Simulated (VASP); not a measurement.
Calculation: PBE GGA, VASP's PBE PAW potentials (set 64) (plane waves; VASP 6.6.1).

Input for VASP

**POSCAR**
```
HfB2
1
    1.5379050000    -2.7108710000     0.0000000000
    1.5379050000     2.7108710000     0.0000000000
    0.0000000000     0.0000000000     3.4287890000
Hf B
1 2
Direct
  0.0000000000   0.0000000000   0.0000000000
  0.3333330000   0.6666670000   0.5000000000
  0.6979980000   0.3646640000   0.5000000000
```

### INCAR
```
ALGO  =  Normal
EDIFF  =  1E-6
ENCUT  =  520
GGA  =  PE
ISIF  =  2
ISMEAR  =  1
LASPH  =  .TRUE.
LCHARG  =  .FALSE.
LMAXMIX  =  6
LREAL  =  .FALSE.
LWAVE  =  .FALSE.
NELM  =  100
PREC  =  Accurate
SIGMA  =  0.1
SYSTEM  =  HfB2
```

File KPOINTS:
```
Automatic mesh
0
gamma
  10 10 8
0 0 0
```

POTCAR, in this order: Hf_pv B (PBE.64 set). Program: vasp_std.

The resulting files:

OSZICAR:
```
       N       E                     dE             d eps       ncg     rms          rms(c)
DAV:   1     0.294040730858E+02    0.29404E+02   -0.84441E+03  6240   0.127E+03
DAV:   2    -0.270016952868E+02   -0.56406E+02   -0.52761E+02  7652   0.244E+02
DAV:   3    -0.287024383788E+02   -0.17007E+01   -0.16778E+01  8228   0.326E+01
DAV:   4    -0.287149335544E+02   -0.12495E-01   -0.12483E-01  7512   0.307E+00
DAV:   5    -0.287150620644E+02   -0.12851E-03   -0.12846E-03  8136   0.244E-01    0.563E+01
DAV:   6    -0.263780830593E+02    0.23370E+01   -0.52881E+00  7628   0.155E+01    0.409E+01
DAV:   7    -0.263407404551E+02    0.37343E-01   -0.18443E+00  7944   0.947E+00    0.118E+01
DAV:   8    -0.262636464427E+02    0.77094E-01   -0.54304E-01  7452   0.527E+00    0.199E+00
DAV:   9    -0.262580557399E+02    0.55907E-02   -0.37863E-02  7316   0.155E+00    0.262E-01
DAV:  10    -0.262580020018E+02    0.53738E-04   -0.98026E-04  7644   0.279E-01    0.393E-01
DAV:  11    -0.262580014070E+02    0.59472E-06   -0.10165E-04  7660   0.822E-02    0.181E-01
DAV:  12    -0.262579976675E+02    0.37395E-05   -0.68605E-06  7676   0.246E-02    0.192E-02
DAV:  13    -0.262579978561E+02   -0.18864E-06   -0.32816E-07  4460   0.573E-03
   1 F= -.26257998E+02 E0= -.26258073E+02  d E =0.225339E-03
```

File OUTCAR:
```
------------------------ aborting loop because EDIFF is reached ----------------------------------------
  FORCE on cell =-STRESS in cart. coord.  units (eV):
  Direction    XX          YY          ZZ          XY          YZ          ZX
  --------------------------------------------------------------------------------------
  Total        3.3116900      1.2934011      2.2308253     -0.0079071      0.0000000      0.0000000
  in kB      185.5885325     72.4827569    125.0164125     -0.4431155      0.0000000      0.0000000
  external PRESSURE =     127.6959006 kB  Pullay stress =       0.0000000 kB
  volume of cell :       28.59
      direct lattice vectors                 reciprocal lattice vectors
     1.537905000 -2.710871000  0.000000000     0.325117611 -0.184442565  0.000000000
     1.537905000  2.710871000  0.000000000     0.325117611  0.184442565  0.000000000
     0.000000000  0.000000000  3.428789000     0.000000000  0.000000000  0.291648159
 POSITION                                       TOTAL-FORCE (eV/Angst)
 -----------------------------------------------------------------------------------
      0.00000      0.00000      0.00000         0.761511      0.046805      0.000000
      1.53790      0.90363      1.71439         1.083068     -0.177038      0.000000
      1.63427     -0.90363      1.71439        -1.844579      0.130233      0.000000
 -----------------------------------------------------------------------------------
    total drift:                               -0.000010      0.000000      0.000000
  FREE ENERGIE OF THE ION-ELECTRON SYSTEM (eV)
  ---------------------------------------------------
  free  energy   TOTEN  =       -26.2579978561 eV

  energy  without entropy=      -26.2582231951  energy(sigma->0) =      -26.25807297
```
(Selected blocks of OUTCAR.)

File OUTCAR:
```
 val. band max:        7.8523507189   @ k =  -0.2000   0.1000   0.2500

 cond. band min:       7.9183418662   @ k =   0.0000   0.0000   0.5000


 Fermi energy:         7.8856187545

 k-point     1 :       0.0000    0.0000    0.0000
  band No.  band energies     occupation
      1     -22.5310      2.00000
      2     -22.0177      2.00000
      3     -21.9677      2.00000
      4      -5.9978      2.00000
      5       4.5578      2.00000
      6       4.8519      2.00000
      7       5.2213      2.00000
      8       5.4355      2.00000
      9      12.0617      0.00000
     10      12.2484      0.00000
     11      12.3223      0.00000
     12      12.4902      0.00000

 k-point     2 :       0.1000   -0.0000    0.0000
  band No.  band energies     occupation
      1     -22.5164      2.00000
      2     -22.0578      2.00000
      3     -22.0373      2.00000
      4      -5.7760      2.00000
      5       4.0707      2.00000
      6       5.0490      2.00000
      7       5.0490      2.00000
      8       5.3831      2.00000
      9      11.3408      0.00000
     10      11.7694      0.00000
     11      11.8921      0.00000
     12      12.4689      0.00000

 k-point     3 :      -0.0000    0.1000    0.0000
  band No.  band energies     occupation
      1     -22.5160      2.00000
      2     -22.0960      2.00000
      3     -22.0001      2.00000
      4      -5.7685      2.00000
      5       4.5061      2.00000
      6       4.7927      2.00000
      7       4.9881      2.00000
      8       5.1073      2.00000
      9      11.1737      0.00000
     10      12.0675      0.00000
     11      12.1192      0.00000
     12      12.5132      0.00000

 k-point     4 :       0.2000   -0.0000    0.0000
  band No.  band energies     occupation
      1     -22.4780      2.00000
      2     -22.2856      2.00000
      3     -22.0893      2.00000
      4      -5.1497      2.00000
      5       2.8702      2.00000
      6       4.6676      2.00000
...
```

Unless said otherwise, spin-orbit coupling is left out, though it shifts the bands of the heavy elements here.

The compound is HfB2 in the AlB2 type structure. The cell was not relaxed at this level, atoms are displaced from their ideal sites.
